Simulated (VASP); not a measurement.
A run of VASP 6.6.1:

INCAR

```
SYSTEM = Ga20As20H3N
PREC = Accurate ; ENCUT = 400
EDIFF = 1E-7 ; ISMEAR = 0
SIGMA = 0.03 ; LREAL = Auto
LASPH = .TRUE. ; NELM = 60
ALGO = Fast ; ISIF = 2
LWAVE = .FALSE. ; LCHARG = .FALSE.
GGA = PE ; IVDW = 12
NBANDS = 212 ; ISYM = 0
```

Contents of KPOINTS:

```
regular mesh
0
G
  3 2 1
  0 0 0
```

POSCAR

```
Ga20As20H3N
1.0
    7.9945492681      0.0000000000      0.0000000000
    0.0000000000     11.3060000000      0.0000000000
    0.0000000000      0.0000000000     23.4945492681
Ga As N H
20 20 1 3
Direct
    0.0000000000      0.0000000000      0.1064000000
    0.7496000000      0.2236000000      0.1988000000
    0.2508000000      0.2225000000      0.1992000000
    0.5000000000      0.0000000000      0.1064000000
    0.5004000000      0.9716000000      0.2745000000
    0.2554000000      0.2204000000      0.3718000000
    0.7437000000      0.2175000000      0.3701000000
    0.0001000000      0.9717000000      0.2747000000
    0.9995000000      0.0062000000      0.4304000000
    0.5012000000      0.0071000000      0.4312000000
    0.0000000000      0.5000000000      0.1064000000
    0.7502000000      0.7228000000      0.1993000000
    0.2496000000      0.7229000000      0.1986000000
    0.5000000000      0.5000000000      0.1064000000
    0.5009000000      0.4693000000      0.2761000000
    0.2510000000      0.7244000000      0.3660000000
    0.7495000000      0.7132000000      0.3723000000
    0.9991000000      0.4708000000      0.2750000000
    0.9791000000      0.4996000000      0.4317000000
    0.5261000000      0.4677000000      0.4545000000
    0.0006000000      0.3489000000      0.1872000000
    0.4997000000      0.3497000000      0.1873000000
    0.7500000000      0.1250000000      0.1064000000
    0.2500000000      0.1250000000      0.1064000000
    0.5011000000      0.3505000000      0.3643000000
    0.9977000000      0.3418000000      0.3617000000
    0.2503000000      0.0977000000      0.2837000000
    0.7499000000      0.0969000000      0.2824000000
    0.7511000000      0.1111000000      0.4631000000
    0.2497000000      0.1093000000      0.4633000000
    0.9999000000      0.8492000000      0.1870000000
    0.4999000000      0.8488000000      0.1870000000
    0.7500000000      0.6250000000      0.1064000000
    0.2500000000      0.6250000000      0.1064000000
    0.5044000000      0.8454000000      0.3621000000
    0.9965000000      0.8443000000      0.3617000000
    0.2506000000      0.5956000000      0.2818000000
    0.7495000000      0.5963000000      0.2832000000
    0.7503000000      0.6151000000      0.4667000000
    0.2562000000      0.5855000000      0.4471000000
    0.4974000000      0.3748000000      0.5201000000
    0.4123000000      0.3079000000      0.5148000000
    0.6063000000      0.3359000000      0.5332000000
    0.2303000000      0.6662000000      0.4983000000
```

Potentials or basis: VASP PAW PBE potentials, release 64 (Ga_d, As, N, H).

Command:

```bash
$ cat potpaw_PBE.64/Ga_d/POTCAR potpaw_PBE.64/As/POTCAR potpaw_PBE.64/N/POTCAR potpaw_PBE.64/H/POTCAR > POTCAR
$ mpirun -np 8 vasp_std > vasp.out
```

Hardware: 8 MPI ranks on Intel(R) Xeon(R) Platinum 8488C (Sapphire Rapids) (shared host).

Q: Estimate the wall time of this run.

A: Wall time 8.9 min on 8 MPI ranks on Intel(R) Xeon(R) Platinum 8488C (Sapphire Rapids), with other jobs on the host, peak memory 0.53 GiB a rank. Counts: scf iterations 28, k points 4.
